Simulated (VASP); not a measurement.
Energy against volume of Cu₃Au (L1_2). Method: AM05 GGA, VASP's PBE PAW potentials (set 64) (plane waves; VASP 6.6.1). Numerical set-up: 520 eV cut-off, 8×8×8 Γ-centred mesh, first-order Methfessel-Paxton smearing of 0.10 eV, potentials Cu Au.

```
V (Å³/atom)  E (eV/atom)
-----------  -----------
12.038          -3.96666
12.423          -3.98766
12.807          -3.99447
13.191          -3.98934
```

### Question
Fit these four points and predict the energy of the run at 13.575 Å³/atom.

### Answer
A cubic in V^(−2/3), the third-order Birch-Murnaghan form, passes through the four points with V0 = 12.82 Å³/atom and B0 = 165 GPa, and gives -3.9741 eV/atom there. The run gave -3.9743 eV/atom, -0.2 meV/atom from the fit; all five points give B0 = 164 GPa.

The compound is Cu3Au in the L1_2 structure. It was relaxed first.
